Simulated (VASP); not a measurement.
# NbSiN3 (Cm) in VASP: density of states with PBE

Aim: the density of states of NbSiN3 with PBE.

Program: VASP 6.6.1. These are calculated values, not measurements. Logs are shortened: lines on timing, memory, paths and dates and some standing lists are left out, and cuts for length are marked.

## Step 1: The crystal as given

The structure is monoclinic, space group Cm (No. 8). The conventional cell has a = 5.339 Å, b = 10.071 Å, c = 5.218 Å, α = 90.00°, β = 99.71°, γ = 90.00°. Nb (site symmetry 1) is surrounded by 3 N at 1.86 to 2.02 Å. Si (site symmetry 1) is surrounded by 4 N at 1.65 to 1.82 Å. N (site symmetry m) has 2 Si at 1.65 Å as nearest neighbours. Around N (site symmetry 1) lie 2 Si at 1.81 to 1.82 Å. N (site symmetry m) is surrounded by 2 Nb at 1.86 Å. Around N (site symmetry 1) lie 1 Si at 1.75 Å and 1 Nb at 1.96 Å.

The cell was built by a generator and needn't be a form met in nature.

## Step 2: Density of states, PBE

Contents of POSCAR:

```
NbSiN3
1.0
    2.6694530000     -5.0357400000      0.0000000000
    2.6694530000      5.0357400000      0.0000000000
   -0.8796490000      0.0000000000      5.1431770000
Nb Si N
2 2 6
Direct
    0.9564410000      0.6122170000      0.6738780000
    0.6122170000      0.9564410000      0.6738780000
    0.3441600000      0.0293250000      0.2201060000
    0.0293250000      0.3441600000      0.2201060000
    0.1463330000      0.1463330000      0.2936080000
    0.7164990000      0.2431230000      0.3722020000
    0.2431230000      0.7164990000      0.3722020000
    0.6952700000      0.6952700000      0.7500110000
    0.9228180000      0.3342590000      0.8922870000
    0.3342590000      0.9228180000      0.8922870000
```

Contents of INCAR.step1:

```
PREC = Accurate
ENCUT = 520
EDIFF = 1E-6
ISMEAR = 0
SIGMA = 0.03
LREAL = False
LASPH = True
NELM = 80
ALGO = Fast
ISIF = 2
LWAVE = False
LCHARG = True
LMAXMIX = 4
GGA = PE
NBANDS = 43
KPAR = 4
```

Contents of KPOINTS.step1:

```
Automatic mesh
0
Gamma
  6 6 6
```

Contents of INCAR.step2:

```
PREC = Accurate
ENCUT = 520
EDIFF = 1E-6
ISMEAR = -5
SIGMA = 0.03
LREAL = False
LASPH = True
NELM = 80
ALGO = Fast
ISIF = 2
LWAVE = False
LCHARG = False
LMAXMIX = 4
GGA = PE
LORBIT = 10
NBANDS = 43
KPAR = 4
NEDOS = 1001
ICHARG = 11
```

Contents of KPOINTS.step2:

```
Automatic mesh
0
Gamma
  9 9 9
```

Potentials or basis: VASP PAW PBE potentials, release 64 (Nb_sv, Si, N).

On the command line:

```
> cat potpaw_PBE.64/Nb_sv/POTCAR potpaw_PBE.64/Si/POTCAR potpaw_PBE.64/N/POTCAR > POTCAR
> cp INCAR.step1 INCAR
> cp KPOINTS.step1 KPOINTS
> mpirun -np 4 vasp_std > vasp.out
> cp INCAR.step2 INCAR
> cp KPOINTS.step2 KPOINTS
> mpirun -np 4 vasp_std > vasp.out
```

OUTCAR:

```text
PREC = Accurate
   ENCUT = 520
   EDIFF = 1E-6
   ISMEAR = -5
   LREAL = False
   LASPH = True
   NELM = 80
   ISIF = 2
   GGA = PE
   LORBIT = 10
   ICHARG = 11

 ion  position               nearest neighbor table
   1  0.956  0.612  0.674-   8 1.86   9 1.96  10 2.02   6 2.16   7 2.23   4 2.90
   2  0.612  0.956  0.674-   8 1.86  10 1.96   9 2.02   7 2.16   6 2.23   3 2.90
   3  0.344  0.029  0.220-   5 1.65  10 1.75   7 1.81   6 1.82   2 2.90
   4  0.029  0.344  0.220-   5 1.65   9 1.75   6 1.81   7 1.82   1 2.90
   5  0.146  0.146  0.294-   3 1.65   4 1.65
   6  0.716  0.243  0.372-   4 1.81   3 1.82   1 2.16   2 2.23
   7  0.243  0.716  0.372-   3 1.81   4 1.82   2 2.16   1 2.23
   8  0.695  0.695  0.750-   1 1.86   2 1.86
   9  0.923  0.334  0.892-   4 1.75   1 1.96   2 2.02
  10  0.334  0.923  0.892-   3 1.75   2 1.96   1 2.02

  LATTYP: Found a base centered monoclinic cell.
 ALAT       =     5.3389060000
 B/A-ratio  =     1.8864314150
 C/A-ratio  =     0.9773273681
 COS(beta)  =    -0.1685842811

  Lattice vectors:

 A1 = (   2.6694530000,  -5.0357400000,   0.0000000000)
 A2 = (   2.6694530000,   5.0357400000,   0.0000000000)
 A3 = (  -0.8796490000,   0.0000000000,   5.1431770000)

Analysis of symmetry for initial positions (statically):
=====================================================================
 Subroutine PRICEL returns:
 Original cell was already a primitive cell.

 Routine SETGRP: Setting up the symmetry group for a
 base centered monoclinic supercell.

 Subroutine GETGRP returns: Found  2 space group operations
 (whereof  2 operations were pure point group operations)
 out of a pool of  4 trial point group operations.

The static configuration has the point symmetry C_1h.

Analysis of symmetry for dynamics (positions and initial velocities):
=====================================================================
 Subroutine PRICEL returns:
 Original cell was already a primitive cell.

 Routine SETGRP: Setting up the symmetry group for a
 base centered monoclinic supercell.

 Subroutine GETGRP returns: Found  2 space group operations
 (whereof  2 operations were pure point group operations)
 out of a pool of  4 trial point group operations.

The dynamic configuration has the point symmetry C_1h.

 Subroutine INISYM returns: Found  2 space group operations
 (whereof  2 operations are pure point group operations),
 and found     1 'primitive' translations

----------------------------------------------------------------------------------------

                                     Primitive cell

  volume of cell :     138.2761

  direct lattice vectors                    reciprocal lattice vectors
     2.669453000 -5.035740000  0.000000000     0.187304290 -0.099290273  0.032035069
     2.669453000  5.035740000  0.000000000     0.187304290  0.099290273  0.032035069
    -0.879649000  0.000000000  5.143177000     0.000000000  0.000000000  0.194432352

  length of vectors
     5.699531267  5.699531267  5.217858949     0.214400796  0.214400796  0.194432352

  position of ions in fractional coordinates (direct lattice)
     0.956441000  0.612217000  0.673878000
     0.612217000  0.956441000  0.673878000
     0.344160000  0.029325000  0.220106000
     0.029325000  0.344160000  0.220106000
     0.146333000  0.146333000  0.293608000
     0.716499000  0.243123000  0.372202000
     0.243123000  0.716499000  0.372202000
     0.695270000  0.695270000  0.750011000
     0.922818000  0.334259000  0.892287000
     0.334259000  0.922818000  0.892287000

  ion indices of the primitive-cell ions
   primitive index   ion index
                 1           1
                 2           2
                 3           3
                 4           4
                 5           5
                 6           6
                 7           7
                 8           8
                 9           9
                10          10

----------------------------------------------------------------------------------------

 KPOINTS: Automatic mesh

Automatic generation of k-mesh.
 Grid dimensions read from file:
 generate k-points for:    9    9    9

 Generating k-lattice:

  Cartesian coordinates                     Fractional coordinates (reciprocal lattice)
     0.020811588 -0.011032253  0.003559452     0.111111111  0.000000000 -0.000000000
     0.020811588  0.011032253  0.003559452     0.000000000  0.111111111 -0.000000000
     0.000000000  0.000000000  0.021603595     0.000000000  0.000000000  0.111111111

  Length of vectors
     0.023822311  0.023822311  0.021603595

  Shift w.r.t. Gamma in fractional coordinates (k-lattice)
     0.000000000  0.000000000  0.000000000

 TETIRR: Found   2170 inequivalent tetrahedra from     4374

 Subroutine IBZKPT returns following result:
 ===========================================

 Found    205 irreducible k-points:

 Following reciprocal coordinates:
            Coordinates               Weight
  0.000000  0.000000  0.000000      1.000000
  0.111111 -0.000000  0.000000      4.000000
  0.222222  0.000000 -0.000000      4.000000
  0.333333  0.000000 -0.000000      4.000000
  0.444444  0.000000 -0.000000      4.000000
  0.111111  0.111111 -0.000000      2.000000
[... 16 lines left out ...]
 -0.333333  0.333333  0.000000      2.000000
  0.444444  0.444444 -0.000000      2.000000
 [... further k-points ...]
   k-points           NKPTS =    205   k-points in BZ     NKDIM =    205   number of bands    NBANDS=     43
   number of dos      NEDOS =   1001   number of ions     NIONS =     10
   total plane-waves  NPLWV =  70560
   dimension x,y,z NGX =    42 NGY =   42 NGZ =   40
   dimension x,y,z NGXF=    84 NGYF=   84 NGZF=   80
   ions per type =               2   2   6
   NGX,Y,Z   is equivalent  to a cutoff of  12.25, 12.25, 12.74 a.u.
   NGXF,Y,Z  is equivalent  to a cutoff of  24.50, 24.50, 25.49 a.u.
 SYSTEM =  unknown system
   PREC   = accura    normal or accurate (medium, high low for compatibility)
   ISTART =      0    job   : 0-new  1-cont  2-samecut
   ICHARG =     11    charge: 1-file 2-atom 10-const
   ISPIN  =      1    spin polarized calculation?
   LNONCOLLINEAR =      F non collinear calculations
   LSORBIT =      F    spin-orbit coupling
   LASPH  =      T    aspherical Exc in radial PAW
   ENCUT  =  520.0 eV  38.22 Ry    6.18 a.u.  10.60 10.60  9.70*2*pi/ulx,y,z
   NELM   =     80;   NELMIN=  2; NELMDL=  0     # of ELM steps
   EDIFF  = 0.1E-05   stopping-criterion for ELM
   LREAL  =      F    real-space projection
   EDIFFG = 0.1E-04   stopping-criterion for IOM
   NSW    =      0    number of steps for IOM
   IBRION =     -1    ionic relax: 0-MD 1-quasi-New 2-CG
   NFREE  =      0    steps in history (QN), initial steepest desc. (CG)
   ISIF   =      2    stress and relaxation
   ISYM   =      2    0-nonsym 1-usesym 2-fastsym
   POTIM  = 0.5000    time-step for ionic-motion
   TEBEG  =    0.0;   TEEND  =   0.0 temperature during run
   PSTRESS=    0.0 pullay stress
   NELECT =      64.0000    total number of electrons
   NUPDOWN=      -1.0000    fix difference up-down
   EMIN   =  10.00;   EMAX   =-10.00  energy-range for DOS
   EFERMI =   0.00;   METHOD = LEGACY
   ISMEAR =    -5;   SIGMA  =   0.03  broadening in eV -4-tet -1-fermi 0-gaus
   EFERMI_NEDOS =   21; number of points for ismear=-14 and -15
   IALGO  =     68    algorithm
   IMIX   =      4    mixing-type and parameters
     AMIX     =   0.40;   BMIX     =  1.00
     AMIX_MAG =   1.60;   BMIX_MAG =  1.00
  volume/ion in A,a.u.               =      13.83        93.31
  Fermi-wavevector in a.u.,A,eV,Ry     =   1.266346  2.393047 21.818750  1.603633
  Thomas-Fermi vector in A             =   2.399552
   LORBIT       =     10    0 simple, 1 ext, 2 COOP (PROOUT), +10 PAW based schemes
   GGA     = PE    functional components
   LHFCALC =     F    Hartree Fock is set to
   AEXX    =    0.0000 exact exchange contribution
   IVDW    =     0    specifies the selected vdW correction
   LEPSILON=     F    determine dielectric tensor
   LRPA    =     F    only Hartree local field effects (RPA)
 non-spin polarized calculation
 RMM-DIIS sequential band-by-band and
 Fermi weights with tetrahedron method with Bloechl corrections
  energy-cutoff  :      520.00
  volume of cell :      138.28
 maximum number of plane-waves:      3742

 number of electron      64.0000000 magnetization

 Free energy of the ion-electron system (eV)
  ---------------------------------------------------
  ext. energy  EPLUGINS =         0.00000000
  ---------------------------------------------------
  free energy    TOTEN  =       -89.23034646 eV

  energy without entropy =      -89.23034646  energy(sigma->0) =      -89.23034646

 E-fermi :   4.8082     XC(G=0):  -9.9726

 val. band max:        4.7873926868   @ k =   0.0000   0.0000   0.2222
 cond. band min:       6.1611672870   @ k =  -0.4444   0.2222   0.0000
 fundamental gap:      1.3737746002
 Fermi energy:         4.8081946802

 k-point     1 :       0.0000    0.0000    0.0000
  band No.  band energies     occupation
      1     -50.5010      2.00000
      2     -50.4448      2.00000
      3     -26.8758      2.00000
      4     -26.8560      2.00000
      5     -26.6651      2.00000
      6     -26.5834      2.00000
[... 35 lines left out ...]
     42      11.0264      0.00000
     43      11.2622      0.00000

 k-point     2 :       0.1111   -0.0000    0.0000
  band No.  band energies     occupation
      1     -50.4993      2.00000
      2     -50.4465      2.00000
      3     -26.8729      2.00000
      4     -26.8551      2.00000
      5     -26.6618      2.00000
      6     -26.5830      2.00000
[... 35 lines left out ...]
     42      11.0305      0.00000
     43      11.2397      0.00000

 k-point     3 :       0.2222    0.0000   -0.0000
  band No.  band energies     occupation
      1     -50.4946      2.00000
      2     -50.4513      2.00000
      3     -26.8749      2.00000
      4     -26.8418      2.00000
      5     -26.6526      2.00000
      6     -26.5846      2.00000
[... 35 lines left out ...]
     42      11.0536      0.00000
     43      11.4088      0.00000

 k-point     4 :       0.3333    0.0000   -0.0000
  band No.  band energies     occupation
      1     -50.4874      2.00000
      2     -50.4586      2.00000
      3     -26.8818      2.00000
      4     -26.8184      2.00000
      5     -26.6393      2.00000
      6     -26.5922      2.00000
[... 863 lines left out ...]
     42      11.1567      0.00000
     43      11.4032      0.00000

 k-point    23 :      -0.3333    0.3333    0.0000
  band No.  band energies     occupation
      1     -50.4957      2.00000
      2     -50.4502      2.00000
      3     -26.8828      2.00000
      4     -26.7891      2.00000
      5     -26.6583      2.00000
      6     -26.6457      2.00000
[... 35 lines left out ...]
     42      11.1347      0.00000
     43      11.4231      0.00000

 k-point    24 :       0.4444    0.4444   -0.0000
  band No.  band energies     occupation
      1     -50.4922      2.00000
      2     -50.4537      2.00000
      3     -26.8882      2.00000
      4     -26.7268      2.00000
      5     -26.7016      2.00000
      6     -26.6528      2.00000
[... 35 lines left out ...]
     42      11.3031      0.00000
     43      11.5861      0.00000

 [... further k-points ...]

------------------------ aborting loop because EDIFF is reached ----------------------------------------

  FORCE on cell =-STRESS in cart. coord.  units (eV):
  Direction    XX          YY          ZZ          XY          YZ          ZX
  --------------------------------------------------------------------------------------
  -------------------------------------------------------------------------------------
  Total        0.0206432      0.0119342      0.0422527      0.0000000      0.0000000     -0.0259273
  in kB        0.2391891      0.1382794      0.4895739      0.0000000      0.0000000     -0.3004143
  external PRESSURE =       0.2890141 kB  Pullay stress =       0.0000000 kB

 VOLUME and BASIS-vectors are now :
 -----------------------------------------------------------------------------
  energy-cutoff  :      520.00
  volume of cell :      138.28
      direct lattice vectors                 reciprocal lattice vectors
     2.669453000 -5.035740000  0.000000000     0.187304290 -0.099290273  0.032035069
     2.669453000  5.035740000  0.000000000     0.187304290  0.099290273  0.032035069
    -0.879649000  0.000000000  5.143177000     0.000000000  0.000000000  0.194432352

 POSITION                                       TOTAL-FORCE (eV/Angst)
 -----------------------------------------------------------------------------------
      3.59468     -1.73342      3.46587        -0.003246      0.002930      0.004901
      3.59468      1.73342      3.46587        -0.003246     -0.002930      0.004901
      0.80338     -1.58543      1.13204        -0.001776      0.002573      0.001431
      0.80338      1.58543      1.13204        -0.001776     -0.002573      0.001431
      0.52299      0.00000      1.51008         0.007445      0.000000     -0.002098
      2.23426     -2.38380      1.91430         0.002541     -0.001392     -0.000412
      2.23426      2.38380      1.91430         0.002541      0.001392     -0.000412
      3.05223      0.00000      3.85744        -0.004635      0.000000     -0.007139
      2.57081     -2.96383      4.58919         0.001075     -0.005816     -0.001302
      2.57081      2.96383      4.58919         0.001075      0.005816     -0.001302
 -----------------------------------------------------------------------------------
    total drift:                               -0.000154     -0.000000      0.000996

  FREE ENERGIE OF THE ION-ELECTRON SYSTEM (eV)
  ---------------------------------------------------
  free  energy   TOTEN  =       -89.2303464644 eV

  energy  without entropy=      -89.2303464644  energy(sigma->0) =      -89.23034646

 total charge

# of ion       s       p       d       tot
------------------------------------------
    1        2.222   6.099   2.332  10.653
    2        2.222   6.099   2.332  10.653
    3        0.671   0.938   0.000   1.610
    4        0.671   0.938   0.000   1.610
    5        1.231   2.631   0.000   3.862
    6        1.231   2.599   0.000   3.830
    7        1.231   2.599   0.000   3.830
    8        1.301   2.470   0.000   3.771
    9        1.256   2.574   0.000   3.830
   10        1.256   2.574   0.000   3.830
--------------------------------------------------
tot         13.293  29.521   4.664  47.477
```

Run time: 9 min. Hardware: 4 MPI ranks of AMD EPYC 9R45 (Zen 5), shared host; peak memory 0.92 GiB.

Results:

| Property | Result |
| --- | --- |
| Valence electrons inside the program's atomic spheres | Nb 10.65; Si 1.61; N 3.86, 3.83, 3.77 |

States per cell in windows of 0.5 eV (zero at the valence-band top; states under -8 eV left out):
```
from (eV)  total  Nb1_d  Nb2_d  N8_p  N9_p  N10_p  N6_p
     -8.0   0.75   0.02   0.02  0.00  0.02   0.02  0.07
     -7.5   0.23   0.01   0.01  0.00  0.01   0.01  0.02
     -7.0   0.91   0.04   0.04  0.00  0.07   0.07  0.06
     -6.5   0.92   0.04   0.04  0.00  0.07   0.07  0.06
     -6.0   2.52   0.15   0.15  0.03  0.21   0.21  0.19
     -5.5   2.06   0.13   0.13  0.03  0.17   0.17  0.15
     -5.0   2.35   0.15   0.15  0.06  0.16   0.16  0.22
     -4.5   3.29   0.28   0.28  0.15  0.26   0.26  0.27
     -4.0   3.57   0.41   0.41  0.31  0.29   0.29  0.22
     -3.5   2.74   0.26   0.26  0.25  0.22   0.22  0.17
     -3.0   2.83   0.21   0.21  0.36  0.18   0.18  0.21
     -2.5   4.34   0.25   0.25  0.60  0.25   0.25  0.38
     -2.0   3.00   0.13   0.13  0.32  0.27   0.27  0.23
     -1.5   2.39   0.07   0.07  0.23  0.28   0.28  0.15
     -1.0   1.58   0.03   0.03  0.09  0.08   0.08  0.04
     -0.5   2.65   0.04   0.04  0.08  0.09   0.09  0.10
      0.0   0.01   0.00   0.00  0.00  0.00   0.00  0.00
      0.5   0.00   0.00   0.00  0.00  0.00   0.00  0.00
      1.0   0.30   0.09   0.09  0.00  0.01   0.01  0.00
      1.5   2.21   0.66   0.66  0.02  0.05   0.05  0.04
      2.0   3.16   0.99   0.99  0.03  0.07   0.07  0.06
      2.5   0.59   0.17   0.17  0.01  0.02   0.02  0.01
      3.0   2.15   0.54   0.54  0.02  0.09   0.09  0.04
      3.5   1.84   0.43   0.43  0.05  0.07   0.07  0.04
      4.0   2.08   0.50   0.50  0.28  0.03   0.03  0.02
      4.5   1.65   0.35   0.35  0.16  0.03   0.03  0.02
      5.0   2.65   0.55   0.55  0.14  0.05   0.05  0.05
      5.5   1.81   0.33   0.33  0.10  0.05   0.05  0.03
      6.0   1.91   0.27   0.27  0.11  0.06   0.06  0.03
      6.5   1.42   0.15   0.15  0.05  0.04   0.04  0.03
      7.0   0.76   0.06   0.06  0.02  0.02   0.02  0.02
      7.5   0.00   0.00   0.00  0.00  0.00   0.00  0.00
```
